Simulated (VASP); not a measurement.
Level of theory: PBE GGA, VASP's PBE PAW potentials (set 64) (plane waves; VASP).

Input for VASP

**INCAR**
```
LMAXMIX = 4
ENCUT = 520
SYSTEM = KNbO3
GGA = PE   # PBE
NBANDS = 22
LREAL = F
ISIF = 2   # forces and stress, cell fixed
EDIFF = 1E-6   # SCF stop (eV)
PREC = Accurate
SIGMA = 0.05   # width (eV)
LCHARG = F
ALGO = Normal
NELM = 100
ISMEAR = 0
LWAVE = F
LASPH = T   # aspherical one-centre terms
```

### POSCAR
```
KNbO3
1
    4.0129700000     0.0000000000     0.0000000000
    0.0000000000     4.0129700000     0.0000000000
    0.0000000000     0.0000000000     4.1102900000
K Nb O
1 1 3
Direct
  0.5000000000   0.5000000000   0.4999500000
  0.0000000000   0.0000000000   0.0149200000
  0.5000000000   0.0000000000   0.9741400000
  0.0000000000   0.5000000000   0.9741400000
  0.0000000000   0.0000000000   0.4716500000
```

**KPOINTS**
```
Automatic mesh
0
Gamma
5 5 5
0 0 0
```

POTCAR, in this order: K_sv Nb_sv O (PBE.64 set). Program: vasp_std.

The resulting files:

File OSZICAR:
```
       N       E                     dE             d eps       ncg     rms          rms(c)
DAV:   1     0.425808450949E+03    0.42581E+03   -0.22466E+04   792   0.182E+03
DAV:   2    -0.177989464555E+02   -0.44361E+03   -0.43878E+03  1106   0.598E+02
DAV:   3    -0.470680667198E+02   -0.29269E+02   -0.29239E+02  1212   0.137E+02
DAV:   4    -0.481596163340E+02   -0.10915E+01   -0.10913E+01  1308   0.242E+01
DAV:   5    -0.481807598254E+02   -0.21143E-01   -0.21143E-01  1200   0.293E+00    0.195E+01
DAV:   6    -0.391506989569E+02    0.90301E+01   -0.67014E+01  1052   0.570E+01    0.869E+00
DAV:   7    -0.388525349700E+02    0.29816E+00   -0.51962E+00  1044   0.173E+01    0.402E+00
DAV:   8    -0.388704646533E+02   -0.17930E-01   -0.48460E-01  1304   0.520E+00    0.131E+00
DAV:   9    -0.388749084557E+02   -0.44438E-02   -0.33950E-02  1226   0.170E+00    0.382E-01
DAV:  10    -0.388756229541E+02   -0.71450E-03   -0.51322E-03  1216   0.634E-01    0.887E-02
DAV:  11    -0.388757540698E+02   -0.13112E-03   -0.38843E-04  1116   0.195E-01    0.485E-02
DAV:  12    -0.388757934131E+02   -0.39343E-04   -0.92008E-05  1260   0.892E-02    0.183E-02
DAV:  13    -0.388757985881E+02   -0.51750E-05   -0.39542E-05  1168   0.518E-02    0.103E-02
DAV:  14    -0.388757978415E+02    0.74665E-06   -0.52272E-06   980   0.174E-02
   1 F= -.38875798E+02 E0= -.38875798E+02  d E =-.163178E-20
```

File OUTCAR:
```
------------------------ aborting loop because EDIFF is reached ----------------------------------------
  FORCE on cell =-STRESS in cart. coord.  units (eV):
  Direction    XX          YY          ZZ          XY          YZ          ZX
  --------------------------------------------------------------------------------------
  Total       -0.2418212     -0.2418212     -0.0886871      0.0000000      0.0000000      0.0000000
  in kB       -5.8532996     -5.8532996     -2.1466768      0.0000000      0.0000000      0.0000000
  external PRESSURE =      -4.6177586 kB  Pullay stress =       0.0000000 kB
  volume of cell :       66.19
      direct lattice vectors                 reciprocal lattice vectors
     4.012970000  0.000000000  0.000000000     0.249191995  0.000000000  0.000000000
     0.000000000  4.012970000  0.000000000     0.000000000  0.249191995  0.000000000
     0.000000000  0.000000000  4.110290000     0.000000000  0.000000000  0.243291836
 POSITION                                       TOTAL-FORCE (eV/Angst)
 -----------------------------------------------------------------------------------
      2.00649      2.00649      2.05494         0.000000      0.000000     -0.014515
      0.00000      0.00000      0.06133        -0.000000      0.000000      0.229290
      2.00649      0.00000      4.00400         0.000000      0.000000      0.077167
      0.00000      2.00649      4.00400         0.000000      0.000000      0.077167
      0.00000      0.00000      1.93862         0.000000      0.000000     -0.369110
 -----------------------------------------------------------------------------------
    total drift:                                0.000000     -0.000000     -0.000240
  FREE ENERGIE OF THE ION-ELECTRON SYSTEM (eV)
  ---------------------------------------------------
  free  energy   TOTEN  =       -38.8757978415 eV

  energy  without entropy=      -38.8757978415  energy(sigma->0) =      -38.87579784
```
(Selected blocks of OUTCAR.)

The structure comes from a computed database's KNbO3 entry (P4mm); how it stands against other phases isn't given here. The cell was not relaxed at this level. The run is one of a series of settings (NBANDS = 22 against the base run), some of them coarse on purpose.
